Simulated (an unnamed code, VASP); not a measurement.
**Cross-check of Zr3C2Cl2 between VASP and the unnamed code**

One calculation is typed for both programs; each brings its own data sets. How far apart do they land? Of the first pair: The structure shown is the start of the unnamed-code relaxation below; VASP solves that cell, so the two are compared at the walk's first step.

Program: the unnamed code. Level of theory: plane waves, with VASP 6.6.1 beside it; PBE. Results are calculated unless marked as measured.

## (1) Set-up

The cell holds 7 atoms: 2 Cl, 3 Zr and 2 C. Its edges and angles: a = 3.300 Å, b = 3.300 Å, c = 23.200 Å, α = 90.0°, β = 90.0°, γ = 120.0°. It derives from Zr3C2. Kind MXene sheet; termination Cl; lattice typed, then relaxed in the plane. Vacuum lies along c.

## (2) the unnamed code: relaxation, PBE

The unnamed code runs on its default PAW (the set named soft_2) files.

The two programs are compared at the cell with which this relaxation starts, whose forces are those of its first step.

File input.yaml:

```yaml
crystal:
  lattice:
    - [3.3, 0.0, 0.0]
    - [-1.65, 2.8578838325, 0.0]
    - [0.0, 0.0, 23.2]
  atoms:
    - { symbol: Cl, position: [0.666666667, 0.333333333, 0.676724138] }
    - { symbol: Zr, position: [0.333333333, 0.666666667, 0.603448276] }
    - { symbol: C, position: [0.0, 0.0, 0.551724138] }
    - { symbol: Zr, position: [0.666666667, 0.333333333, 0.5] }
    - { symbol: C, position: [0.333333333, 0.666666667, 0.448275862] }
    - { symbol: Zr, position: [0.0, 0.0, 0.396551724] }
    - { symbol: Cl, position: [0.666666667, 0.333333333, 0.323275862] }
kpoints:
  mp_grid: { grid: [12, 12, 1] }
scf:
  occupations: { method: fermi_dirac, width: 0.05 }
  n_extra_bands: 8
hamiltonian:
  xc: pbe
  pseudopotentials: { kind: paw }
output:
  forces: true
  write_potential: true
  volumetric_format: []
relax:
  f_tol: 0.03
  max_steps: 45
  cell: { fix: [c, alpha, beta] }
```

Command:

```
dft run input.yaml --threads 4 --pin off --max-ram 6144MiB --backend cpu --events-out ev --progress --plain --runs-dir out
```

Numbers of over 12 decimals in the logs are rounded to 6 here.

The log of the run:

```text
scf.n_extra_bands = 8 over 29 filled bands (N_el = 58.0): the run solves 37 bands
Engine: dft, aarch64-unknown-linux-gnu
Pseudopotentials: kind: paw
Pseudopotential: Cl, paw, valence charge 7, recommended cutoff 420 eV (normal), Cl.paw
Pseudopotential: Zr, paw, valence charge 12, recommended cutoff 420 eV (normal), Zr.paw
Pseudopotential: C, paw, valence charge 4, recommended cutoff 420 eV (normal), C.paw
Functional definition: PBE
  parameter kappa = 0.804
  parameter beta = 0.066725
  exchange = pbe_x(kappa = kappa, mu = beta*pi^2/3)
  correlation = pbe_c(beta = beta)
Crystal: 7 atoms, lattice volume = 218.800 Å³
Basis set: ecut = 420 eV, 4349 PW (Γ), exchange–correlation on 48×48×320 points (8 copies of the dense FFT grid, shifted against one another)
Bands: 37, of which v1, the nominal top of the filled ones, is band 29 counted from 1 (28 counted from 0)
Symmetry: 12 space group operations
Space group: P-3m1 (ITA 164), of the structure as read, at distance tolerance 6.0e-5 Å
k-points: 19 of 144
Non-local potential: Cl, projectors of the file, l = 0: 2, l = 1: 2, l = 2: 2
Non-local potential: Zr, projectors of the file, l = 0: 3, l = 1: 2, l = 2: 2, l = 3: 2
Non-local potential: C, projectors of the file, l = 0: 2, l = 1: 2, l = 2: 1
PAW form: soft (Blöchl's): semilocal exchange-correlation on the pseudo side does not see the compensation charge
PAW one-centre angular grid: Cl, 110 points (default); XC on 64 Gauss nodes
PAW one-centre angular grid: Zr, 590 points (default); XC on 64 Gauss nodes
PAW one-centre angular grid: C, 110 points (default); XC on 64 Gauss nodes
Initial density: superposition of atomic densities (neutral atoms: chi_scale 0, normalization atom), corrected by the library's trained network
Initial wavefunctions: pseudopotential atomic-orbital guess
Functional: x = pbe(κ = 0.804, μ = 0.219515), c = pbe(β = 0.066725)
SCF iter   1: F=—  HF=-15220.695283 eV  |F-HF|=—  |Δ(HF+E_count)|=         —  Δρ=3.60e-3  dr2=3.28e-1  ethr=1.77e-3  ⟨swp⟩=8.2  Hψ=3679  notcnv=0  defer=4
preconditioner: auto → LDOS  [metal: Δε(μ)=0.054 eV  Ē_g=9.255 eV  σ=0.050 eV  W_gap=0.25  n_scr=16 (ndim 8)  ℏωp=14.6 eV  f_vac=0.519  D(μ)=1.92/eV (n_scr^D=8)  β→1.0]
SCF iter   2: F=—  HF=-15220.666318 eV  |F-HF|=—  |Δ(HF+E_count)|=   2.90e-2  Δρ=3.05e-3  dr2=6.00e-2  ethr=5.66e-4  ⟨swp⟩=3.3  Hψ=1340  notcnv=0  defer=23
SCF iter   3: F=—  HF=-15220.654553 eV  |F-HF|=—  |Δ(HF+E_count)|=   1.18e-2  Δρ=1.02e-3  dr2=4.48e-3  ethr=1.03e-4  ⟨swp⟩=2.4  Hψ=1123  notcnv=0  defer=23
SCF iter   4: F=—  HF=-15220.653436 eV  |F-HF|=—  |Δ(HF+E_count)|=   1.12e-3  Δρ=1.90e-4  dr2=1.39e-4  ethr=7.73e-6  ⟨swp⟩=2.3  Hψ=1031  notcnv=0  defer=23
SCF iter   5: F=—  HF=-15220.653419 eV  |F-HF|=—  |Δ(HF+E_count)|=   1.73e-5  Δρ=5.92e-5  dr2=8.21e-6  ethr=2.40e-7  ⟨swp⟩=2.6  Hψ=1144  notcnv=0  defer=23
SCF iter   6: F=—  HF=-15220.653287 eV  |F-HF|=—  |Δ(HF+E_count)|=   1.31e-4  Δρ=1.61e-5  dr2=5.23e-7  ethr=1.42e-8  ⟨swp⟩=2.3  Hψ=1134  notcnv=0  defer=23
SCF iter   7: F=-15220.653288 eV  HF=-15220.653288 eV  |F-HF|=6.13e-8  |Δ(HF+E_count)|=   2.19e-7  Δρ=4.34e-6  dr2=3.11e-8  ethr=1.72e-10  ⟨swp⟩=11.2  Hψ=5699  notcnv=0
SCF 1 converged in 7 iterations: F = -15220.653288 eV  dr2 = 3.11e-8
  greatest PAW one-centre occupation: 0.996 electrons in one spin orbital (limit 2), on the Zr atom at site 5 (counted from 0), in its partial waves of l = 0
relax step   1: F+E_penalty+E_count = -15220.65328768 eV  Δ(F+E_penalty+E_count) = +0.000e0 eV  max|allowed force component| = 2.200e0 eV/Å  Δτ_max = 0.0000 Å  P = +10.460 GPa  Ω = 218.800 Å³  fix = [c, alpha, beta]  reactions: c +11.371 GPa  (7 SCF iters, dr2 threshold 1.00e-7 eV, accepted)
[...]
relax step   5: F+E_penalty+E_count = -15221.76367846 eV  Δ(F+E_penalty+E_count) = -1.435e-3 eV  max|allowed force component| = 4.318e-2 eV/Å  Δτ_max = 0.0056 Å  P = -0.058 GPa  Ω = 234.696 Å³  energy of the carried Pulay correction = -5.169e-3 eV  fix = [c, alpha, beta]  reactions: c -0.052 GPa  (5 SCF iters, dr2 threshold 6.67e-7 eV, accepted)
[...]
relax step   6: F+E_penalty+E_count = -15221.76390761 eV  Δ(F+E_penalty+E_count) = -2.292e-4 eV  max|allowed force component| = 6.108e-4 eV/Å  Δτ_max = 0.0034 Å  P = -0.005 GPa  Ω = 234.579 Å³  energy of the carried Pulay correction = -5.132e-3 eV  fix = [c, alpha, beta]  reactions: c -0.017 GPa  (5 SCF iters, dr2 threshold 1.17e-7 eV, accepted)
[...]
relax step   7: F+E_penalty+E_count = -15221.77106485 eV  Δ(F+E_penalty+E_count) = -7.157e-3 eV  max|allowed force component| = 1.498e-3 eV/Å  Δτ_max = 0.0000 Å  P = +0.031 GPa  Ω = 234.579 Å³  fix = [c, alpha, beta]  reactions: c +0.001 GPa  stress off target by 4.64e-2 GPa on what of the cell is left free  SCF on the basis re-selected at this cell (its energy is not comparable with the rows above)  (6 SCF iters)
basis re-selected at this cell: Δ(F+E_penalty+E_count) = -7.157e-3 eV, ΔP = +0.036 GPa vs the last step (what re-selecting the basis moved, of the pressure what is left beyond the Pulay correction that the steps carried, after the strain that the cell walked since its last selection, with what the two solves' SCF thresholds leave and, on support functions, any second-order correction that the steps lacked; it is no m [...]
SCF converged after 6 iterations
Free energy (F): -15221.771065 eV
Harris-Foulkes:  -15221.771065 eV  (|F-HF|=4.00e-11)
Internal energy: -15221.753306 eV  (E = F + TS)
E sigma→0 (E₀):  -15221.762185 eV
Entropy (-TS):   -0.017759 eV (-2.537 meV/atom)
Fermi energy:    3.964298 eV
--- Per-component energies (eV) ---
  E_band       = -771.724197
  E_kinetic    = 1502.086672
  E_local      = -42494.317504  (includes V_loc(G=0)·N_el)
  E_nonlocal   = 345.263165
  E_hartree    = 20531.048136
  E_xc         = -799.950434
  E_vxc        = -942.184775  (∫ρ·V_xc dr)
  E_paw        = -10376.471989  (= ΣΔE_a)
  E_vpaw       = -244.668411  (= ΣTr[D̂ρ^β])
  E_aug_tail   = 0.000262  (compensation charges beyond the density's cutoff)
  E_ewald      = 16070.588386
  E_smearing   = -0.017759  (= −TS)
  E_closure    = -0.000000  (closes the sum)
  Σ components = -15221.771065   (vs F -15221.771065, Δ=0.00e0)
--- Forces (eV/Å), atoms counted from 1 ---
  atom   1  Cl     0.00000000    -0.00000000     0.00013697
  atom   2  Zr    -0.00000000     0.00000000    -0.00088705
  atom   3  C      0.00000000    -0.00000000     0.00149844
  atom   4  Zr     0.00000000     0.00000000     0.00000000
  atom   5  C      0.00000000     0.00000000    -0.00149844
  atom   6  Zr     0.00000000    -0.00000000     0.00088705
  atom   7  Cl    -0.00000000     0.00000000    -0.00013697
  max |Σ_I F_I| component: 2.78e-17 eV/Å
--- Stress (GPa, compression-positive) ---
        0.046355       0.000000       0.000000
        0.000000       0.046355      -0.000000
        0.000000      -0.000000       0.000590
  P = ⅓ Tr σ = 0.0311 GPa (0.311 kbar)
--- Band table (eV; the first three rows and the last of 19) ---
  k-point 0: bands = [... 25 lower, 1.3896, 1.8254, 1.8254, 4.0143, 4.0143, 4.5947, 5.1699, 5.1699, ... 4 higher]
  k-point 1: bands = [... 25 lower, 1.4028, 1.5421, 1.7492, 3.8021, 4.1611, 4.5715, 5.1298, 5.2463, ... 4 higher]
  k-point 2: bands = [... 25 lower, 1.0454, 1.3646, 1.6218, 3.2550, 4.5550, 4.5578, 5.1968, 5.4686, ... 4 higher]
  k-point 18: bands = [... 25 lower, 0.6922, 1.0962, 1.0962, 4.8741, 4.8741, 4.9883, 5.4757, 5.8856, ... 4 higher]
--- Relaxed structure (6 steps of the walk, 6 accepted, 1 SCFs on fresh bases) ---
  F+E_penalty+E_count = -15221.77106485 eV   max|allowed force component| = 1.498e-3 eV/Å   (the final SCF, on the basis selected at the relaxed cell)
  cell:  # Å, volume = 234.5789 Å³
    - [3.416923, 0.0, 0]
    - [-1.708461, 2.959142, 0]
    - [0, 0, 23.2]
  atoms:
    - { symbol: Cl, position: [0.666667, 0.333333, 0.686553] }
    - { symbol: Zr, position: [0.333333, 0.666667, 0.608381] }
    - { symbol: C, position: [1.2084060123489913e-17, -2.907726968487035e-17, 0.560317] }
    - { symbol: Zr, position: [0.666667, 0.333333, 0.500000] }
    - { symbol: C, position: [0.333333, 0.666667, 0.439683] }
    - { symbol: Zr, position: [1.2084060123489913e-17, -2.907726968487035e-17, 0.391619] }
    - { symbol: Cl, position: [0.666667, 0.333333, 0.313447] }
```

Run time: 20 s. Hardware: 4 threads of Arm Neoverse V1, shared host; peak memory 0.71 GiB.

Reading the cycles: dr2 is the Hartree energy of the density residual (eV), the measure of convergence; HF is the Harris–Foulkes estimate of the energy, which meets the free energy F at convergence.

## (3) VASP: single point, PBE, start cell, pair 1

The same cell, functional, mesh and smearing now go to VASP, with its own data sets.

Lines of VASP's logs that name or quote its potential files are left out.

File INCAR:

```
SYSTEM = Zr3C2Cl2
PREC = Accurate
ENCUT = 520
EDIFF = 1E-06
NELM = 120
ISMEAR = -1
SIGMA = 0.05
LREAL = .FALSE.
ALGO = Normal
GGA = PE
NBANDS = 36
LASPH = .TRUE.
LORBIT = 11
LWAVE = .FALSE.
LCHARG = .FALSE.
ISIF = 2
GGA_COMPAT = .FALSE.
KPAR = 2
```

File POSCAR:

```
Zr3C2Cl2
1.0
    3.3000000000      0.0000000000      0.0000000000
   -1.6500000000      2.8578840000      0.0000000000
    0.0000000000      0.0000000000     23.2000000000
Cl Zr C
2 3 2
Direct
    0.6666666667      0.3333333333      0.6767241379
    0.6666666667      0.3333333333      0.3232758621
    0.3333333334      0.6666666666      0.6034482759
    0.6666666667      0.3333333333      0.5000000000
    0.0000000000      1.0000000000      0.3965517241
    0.0000000000      1.0000000000      0.5517241379
    0.3333333334      0.6666666666      0.4482758621
```

File KPOINTS:

```
Automatic mesh
0
Gamma
12 12 1
0 0 0
```

PAW data sets: Cl, Zr_sv and C (PBE family, release 64).

Command:

```
mpirun -np 2 vasp_std
```

The log of the run:

```text
[banner, memory and clock lines left out]
running    2 mpi-ranks, on    1 nodes
 distrk:  each k-point on    1 cores,    2 groups
 distr:  one band on    1 cores,    1 groups

 POSCAR found type information on POSCAR ClZrC
 POSCAR found :  3 types and       7 ions
 LDA part: xc-table for (Slater+PW92), standard interpolation
 POSCAR, INCAR and KPOINTS ok, starting setup
 FFT: planning ... GRIDC
 FFT: planning ... GRID_SOFT
 FFT: planning ... GRID
 WAVECAR not read
 entering main loop
       N       E                     dE             d eps       ncg     rms          rms(c)
DAV:   1     0.605532834823E+03    0.60553E+03   -0.29928E+04  1504   0.145E+03
DAV:   2    -0.502280016614E+01   -0.61056E+03   -0.60016E+03  1692   0.408E+02
DAV:   3    -0.621254565866E+02   -0.57103E+02   -0.56491E+02  2060   0.107E+02
DAV:   4    -0.669957606538E+02   -0.48703E+01   -0.48639E+01  2348   0.275E+01
DAV:   5    -0.672120415577E+02   -0.21628E+00   -0.21625E+00  2004   0.501E+00    0.432E+01
DAV:   6    -0.559675604097E+02    0.11244E+02   -0.60140E+01  1672   0.357E+01    0.173E+01
DAV:   7    -0.560652615949E+02   -0.97701E-01   -0.84403E+00  1752   0.128E+01    0.794E+00
DAV:   8    -0.559391805207E+02    0.12608E+00   -0.18437E+00  1772   0.790E+00    0.185E+00
DAV:   9    -0.559280902370E+02    0.11090E-01   -0.13808E-01  1808   0.206E+00    0.979E-01
DAV:  10    -0.559263070135E+02    0.17832E-02   -0.41522E-02  1920   0.112E+00    0.323E-01
DAV:  11    -0.559247543517E+02    0.15527E-02   -0.92520E-03  1728   0.531E-01    0.161E-01
DAV:  12    -0.559249313135E+02   -0.17696E-03   -0.70433E-04  1888   0.130E-01    0.751E-02
DAV:  13    -0.559251016861E+02   -0.17037E-03   -0.34982E-04  1912   0.714E-02    0.259E-02
DAV:  14    -0.559253250086E+02   -0.22332E-03   -0.10730E-04  1616   0.343E-02    0.150E-02
DAV:  15    -0.559256058520E+02   -0.28084E-03   -0.60142E-05  1516   0.258E-02    0.102E-02
DAV:  16    -0.559256992138E+02   -0.93362E-04   -0.79216E-06  1580   0.113E-02    0.515E-03
DAV:  17    -0.559257673636E+02   -0.68150E-04   -0.88920E-06  1372   0.803E-03    0.146E-03
DAV:  18    -0.559257813632E+02   -0.14000E-04   -0.55360E-07  1232   0.295E-03    0.817E-04
DAV:  19    -0.559257952260E+02   -0.13863E-04   -0.94349E-07  1196   0.234E-03    0.572E-04
DAV:  20    -0.559257967205E+02   -0.14944E-05   -0.13595E-07  1192   0.120E-03    0.183E-04
DAV:  21    -0.559257968685E+02   -0.14807E-06   -0.57685E-08  1088   0.666E-04
   1 F= -.55925797E+02 E0= -.55918259E+02  d E =-.150758E-01
```

[end of part 1 of 2]

[Lines on the potential files, build, host, timing and source positions are cut from VASP's logs without a mark.]

[Logs are printed without paths, hosts, clocks, repeated set-up lines and the standing remarks that a program may print on its own settings, such as how far it seeks lower states.]

[Hosts, paths, dates, database ids (printed as entryN), source tags and the programs' standing remarks are cut or masked in the printed files.]

[VASP runs that did not converge can be left out without a line of their own.]
